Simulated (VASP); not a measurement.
Level: TPSS meta-GGA, VASP's PBE PAW potentials (set 64) (plane waves; VASP).

A VASP calculation is set up with these files.

File KPOINTS:
```
Automatic mesh
0
Gamma
11 11 11
0 0 0
```

### INCAR
```
# general
SYSTEM  = Pb
PREC    = Accurate
ENCUT   = 520   # plane-wave cut-off (eV)
LREAL   = .FALSE.
LASPH   = .TRUE.

# electronic loop
EDIFF   = 1E-6   # SCF stop (eV)
NELM    = 100   # most electronic steps
ALGO    = Normal   # blocked Davidson
LMAXMIX = 4   # l cut-off of mixed one-centre charges
LMIXTAU = .TRUE.

# smearing
ISMEAR  = 1   # Methfessel-Paxton
SIGMA   = 0.1   # width (eV)

# functional
METAGGA = TPSS

# ions
IBRION  = 2   # conjugate gradients
NSW     = 60   # most ionic steps
ISIF    = 3   # ions, shape and volume
EDIFFG  = -0.01

# output
LWAVE   = .FALSE.
LCHARG  = .FALSE.
```

File POSCAR:
```
Pb
1.0
  0.0000000000   2.4750000000   2.4750000000
  2.4750000000   0.0000000000   2.4750000000
  2.4750000000   2.4750000000   0.0000000000
Pb
1
Cartesian
  0.0000000000   0.0000000000   0.0000000000
```

POTCAR, in this order: Pb_d (PBE.64 set). Program: vasp_std.

Task: What will the output report for the number of irreducible k-points (NKPTS), largest plane-wave count, number of space-group operations, FFT grid (NGX, NGY, NGZ)?

Result: 
* **number of irreducible k-points (NKPTS)**: 56
* **largest plane-wave count**: 869
* **number of space-group operations**: 48
* **FFT grid (NGX, NGY, NGZ)**: 28 × 28 × 28

The compound is Pb in the fcc structure. This run relaxes it. Symmetry was kept, so distortions that lower it aren't found.
